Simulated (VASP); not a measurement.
Input:

```yaml
crystal:
  lattice:
    - [0.00000, 3.03000, 3.03000]
    - [3.03000, 0.00000, 3.03000]
    - [3.03000, 3.03000, 0.00000]
  atoms:
    - { symbol: Ce, position: [0.00000, 0.00000, 0.00000], spin: 1.0 }
    - { symbol: As, position: [0.50000, 0.50000, 0.50000] }
```

These are PBEsol GGA, VASP's PBE PAW potentials (set 64) (plane waves; VASP) values and carry that method's errors. Run with 300 eV cut-off, 6×6×6 Γ-centred mesh, Fermi-Dirac smearing of 0.14 eV, potentials Ce As.

At this cut-off the stress carries a Pulay error, which pulls relaxed volumes low.

Task: Give the stress tensor in GPa (positive for a compressed cell).

Result: 
```
-5.09   0.00   0.00
 0.00  -5.09   0.00
 0.00   0.00  -5.09
```
The pressure is its mean diagonal, -5.09 GPa.

The structure comes from a measured CeAs entry of the Crystallography Open Database, whose conditions weren't checked. The cell was not relaxed at this level. VASP warned that the highest band is occupied, so more bands are needed.
